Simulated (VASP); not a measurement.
Output of a VASP run:

File OUTCAR:
```
 ion  position               nearest neighbor table
   1  0.000  0.000  0.000-   2 2.44   2 2.44   2 2.44   2 2.44   2 2.44   2 2.44
   2  0.500  0.500  0.500-   1 2.44   1 2.44   1 2.44   1 2.44   1 2.44   1 2.44
  LATTYP: Found a face centered cubic cell.
 ALAT       =     4.8800000000
 Subroutine PRICEL returns:
 Original cell was already a primitive cell.
 Subroutine GETGRP returns: Found 48 space group operations
The static configuration has the point symmetry O_h .
The dynamic configuration has the point symmetry O_h .
 Subroutine INISYM returns: Found 48 space group operations
 Subroutine IBZKPT returns following result:
 Found     29 irreducible k-points:

 Following reciprocal coordinates:
            Coordinates               Weight
  0.000000  0.000000  0.000000      1.000000
  0.125000  0.000000  0.000000      8.000000
  0.250000  0.000000  0.000000      8.000000
  0.375000  0.000000  0.000000      8.000000
  0.500000  0.000000  0.000000      4.000000
  0.125000  0.125000  0.000000      6.000000
  0.250000  0.125000  0.000000     24.000000
  0.375000  0.125000  0.000000     24.000000
  0.500000  0.125000  0.000000     24.000000
 -0.375000  0.125000  0.000000     24.000000
 -0.250000  0.125000  0.000000     24.000000
 -0.125000  0.125000  0.000000     12.000000
  0.250000  0.250000  0.000000      6.000000
  0.375000  0.250000  0.000000     24.000000
  0.500000  0.250000  0.000000     24.000000
 -0.375000  0.250000  0.000000     24.000000
 -0.250000  0.250000  0.000000     12.000000
  0.375000  0.375000  0.000000      6.000000
  0.500000  0.375000  0.000000     24.000000
 -0.375000  0.375000  0.000000     12.000000
  0.500000  0.500000  0.000000      3.000000
  0.375000  0.250000  0.125000     24.000000
  0.500000  0.250000  0.125000     48.000000
 -0.375000  0.250000  0.125000     24.000000
  0.500000  0.375000  0.125000     24.000000
 -0.375000  0.375000  0.125000     48.000000
 -0.250000  0.375000  0.125000     24.000000
 -0.375000  0.500000  0.125000     12.000000
 -0.250000  0.500000  0.250000      6.000000
   k-points           NKPTS =     29   k-points in BZ     NKDIM =     29   number of bands    NBANDS=     12
   number of dos      NEDOS =    301   number of ions     NIONS =      2
   total plane-waves  NPLWV =  21952
   dimension x,y,z NGX =    28 NGY =   28 NGZ =   28
   dimension x,y,z NGXF=    56 NGYF=   56 NGZF=   56
   ions per type =               1   1
   PREC   = accura    normal or accurate (medium, high low for compatibility)
   ISTART =      0    job   : 0-new  1-cont  2-samecut
   ICHARG =      2    charge: 1-file 2-atom 10-const
   ISPIN  =      1    spin polarized calculation?
   LNONCOLLINEAR =      F non collinear calculations
   LSORBIT =      F    spin-orbit coupling
   INIWAV =      1    electr: 0-lowe 1-rand  2-diag
   ENCUT  =  520.0 eV  38.22 Ry    6.18 a.u.   6.42  6.42  6.42*2*pi/ulx,y,z
   NELM   =    100;   NELMIN=  2; NELMDL= -5     # of ELM steps
   EDIFF  = 0.1E-05   stopping-criterion for ELM
   LREAL  =      F    real-space projection
   NLSPLINE    = F    spline interpolate recip. space projectors
   LMAXMIX     =    4 max onsite mixed and CHGCAR
   VOSKOWN=      0    Vosko Wilk Nusair interpolation
   EDIFFG = -.1E-01   stopping-criterion for IOM
   NSW    =     60    number of steps for IOM
   NBLOCK =      1;   KBLOCK =     60    inner block; outer block
   IBRION =      2    ionic relax: 0-MD 1-quasi-New 2-CG
   NFREE  =      1    steps in history (QN), initial steepest desc. (CG)
   ISIF   =      3    stress and relaxation
   ISYM   =      2    0-nonsym 1-usesym 2-fastsym
   TEIN   =    0.0    initial temperature
   TEBEG  =    0.0;   TEEND  =   0.0 temperature during run
   SMASS  =  -3.00    Nose mass-parameter (am)
   PSTRESS=    0.0 pullay stress
   NELECT =      16.0000    total number of electrons
   EFERMI =   0.00;   METHOD = LEGACY
   ISMEAR =     0;   SIGMA  =   0.05  broadening in eV -4-tet -1-fermi 0-gaus
   IALGO  =     38    algorithm
...
```

File OSZICAR:
```
       N       E                     dE             d eps       ncg     rms          rms(c)
DAV:   1     0.561538234466E+02    0.56154E+02   -0.88751E+03   704   0.135E+03
DAV:   2    -0.201958555096E+02   -0.76350E+02   -0.69617E+02   884   0.254E+02
DAV:   3    -0.234077725185E+02   -0.32119E+01   -0.31900E+01   904   0.459E+01
DAV:   4    -0.235218496193E+02   -0.11408E+00   -0.11405E+00   888   0.870E+00
DAV:   5    -0.235241936958E+02   -0.23441E-02   -0.23439E-02   904   0.103E+00    0.324E+01
DAV:   6    -0.201643156096E+02    0.33599E+01   -0.18227E+01   784   0.304E+01    0.343E+01
DAV:   7    -0.199131395898E+02    0.25118E+00   -0.13199E+00   844   0.855E+00    0.245E+01
DAV:   8    -0.198760820877E+02    0.37058E-01   -0.28722E-01   860   0.479E+00    0.765E+00
DAV:   9    -0.198651255043E+02    0.10957E-01   -0.27775E-02   788   0.162E+00    0.759E-01
DAV:  10    -0.198652885798E+02   -0.16308E-03   -0.86859E-04   908   0.264E-01    0.544E-01
DAV:  11    -0.198653872488E+02   -0.98669E-04   -0.19835E-04   768   0.161E-01    0.109E-01
DAV:  12    -0.198653820196E+02    0.52292E-05   -0.15007E-05   940   0.356E-02    0.254E-02
DAV:  13    -0.198653819429E+02    0.76680E-07   -0.22096E-06   748   0.119E-02
   1 F= -.19865382E+02 E0= -.19865288E+02  d E =-.198654E+02
       N       E                     dE             d eps       ncg     rms          rms(c)
DAV:   1    -0.204496445031E+02   -0.58426E+00   -0.13278E+01   936   0.328E+01    0.910E+00
DAV:   2    -0.199396727938E+02    0.50997E+00   -0.96602E-01   848   0.863E+00    0.350E+00
DAV:   3    -0.198355569098E+02    0.10412E+00   -0.52544E-01  1072   0.524E+00    0.382E+00
DAV:   4    -0.198362066425E+02   -0.64973E-03   -0.46240E-02   960   0.159E+00    0.249E+00
DAV:   5    -0.198518159555E+02   -0.15609E-01   -0.24882E-02  1096   0.881E-01    0.216E-01
DAV:   6    -0.198523208290E+02   -0.50487E-03   -0.13334E-03  1024   0.295E-01    0.224E-01
DAV:   7    -0.198528374249E+02   -0.51660E-03   -0.68688E-04  1160   0.185E-01    0.625E-03
DAV:   8    -0.198528365639E+02    0.86099E-06   -0.95933E-06   744   0.268E-02
   2 F= -.19852837E+02 E0= -.19852744E+02  d E =0.125454E-01
       N       E                     dE             d eps       ncg     rms          rms(c)
DAV:   1    -0.200664133900E+02   -0.21358E+00   -0.40013E+00   932   0.179E+01    0.490E+00
DAV:   2    -0.199111987856E+02    0.15521E+00   -0.37196E-01   856   0.539E+00    0.210E+00
DAV:   3    -0.198787832573E+02    0.32416E-01   -0.20979E-01  1088   0.308E+00    0.238E+00
DAV:   4    -0.198790592028E+02   -0.27595E-03   -0.17465E-02   896   0.964E-01    0.152E+00
DAV:   5    -0.198850351836E+02   -0.59760E-02   -0.72582E-03  1104   0.602E-01    0.185E-01
DAV:   6    -0.198853222667E+02   -0.28708E-03   -0.19222E-03  1076   0.300E-01    0.117E-01
DAV:   7    -0.198853605760E+02   -0.38309E-04   -0.11032E-04   832   0.118E-01    0.778E-03
DAV:   8    -0.198853604892E+02    0.86816E-07   -0.37427E-06   816   0.172E-02
   3 F= -.19885360E+02 E0= -.19885197E+02  d E =-.199785E-01
```

File OUTCAR:
```
------------------------ aborting loop because EDIFF is reached ----------------------------------------
  FORCE on cell =-STRESS in cart. coord.  units (eV):
  Direction    XX          YY          ZZ          XY          YZ          ZX
  --------------------------------------------------------------------------------------
  Total       -0.0159024     -0.0159024     -0.0159024      0.0000000     -0.0000000     -0.0000000
  in kB       -0.9087632     -0.9087632     -0.9087632      0.0000000     -0.0000000     -0.0000000
  external PRESSURE =      -0.9087632 kB  Pullay stress =       0.0000000 kB
  volume of cell :       28.04
      direct lattice vectors                 reciprocal lattice vectors
     0.000000000  2.411185593  2.411185593    -0.207366866  0.207366866  0.207366866
     2.411185593 -0.000000000  2.411185593     0.207366866 -0.207366866  0.207366866
     2.411185593  2.411185593 -0.000000000     0.207366866  0.207366866 -0.207366866
 POSITION                                       TOTAL-FORCE (eV/Angst)
 -----------------------------------------------------------------------------------
      0.00000      0.00000      0.00000        -0.000000     -0.000000     -0.000000
      2.41119      2.41119      2.41119         0.000000      0.000000      0.000000
 -----------------------------------------------------------------------------------
    total drift:                                0.000000      0.000000      0.000000
  FREE ENERGIE OF THE ION-ELECTRON SYSTEM (eV)
  ---------------------------------------------------
  free  energy   TOTEN  =       -19.8853604892 eV

  energy  without entropy=      -19.8850342934  energy(sigma->0) =      -19.88519739

 reached required accuracy - stopping structural energy minimisation
```
(Selected blocks of OUTCAR.)

POSCAR:
```
YN
1
    0.0000000000     2.4400000000     2.4400000000
    2.4400000000     0.0000000000     2.4400000000
    2.4400000000     2.4400000000     0.0000000000
Y N
1 1
Direct
  0.0000000000   0.0000000000   0.0000000000
  0.5000000000   0.5000000000   0.5000000000
```

**Question.** Reconstruct the remaining input files.

**Answer.** This is not unique; one that fits is the input of the run itself, LDA (Ceperley-Alder, Perdew-Zunger), plane waves, VASP's LDA PAW potentials (set 64).

KPOINTS:
```
Automatic mesh
0
Gamma
8 8 8
0 0 0
```

### INCAR
```
SYSTEM = YN
PREC = Accurate; ENCUT = 520; LREAL = .FALSE.
LASPH = .TRUE.
EDIFF = 1E-6; NELM = 100; ALGO = Normal
LMAXMIX = 4
ISMEAR = 0; SIGMA = 0.05
IBRION = 2; NSW = 60; ISIF = 3
EDIFFG = -0.01
LWAVE = .FALSE.; LCHARG = .FALSE.
```

POTCAR, in this order: Y_sv N (LDA.64 set). Program: vasp_std.

Energy and stress use the plane-wave basis of the starting cell.

The compound is YN in the rock salt structure. This run relaxes it. Symmetry was kept, so distortions that lower it aren't found.
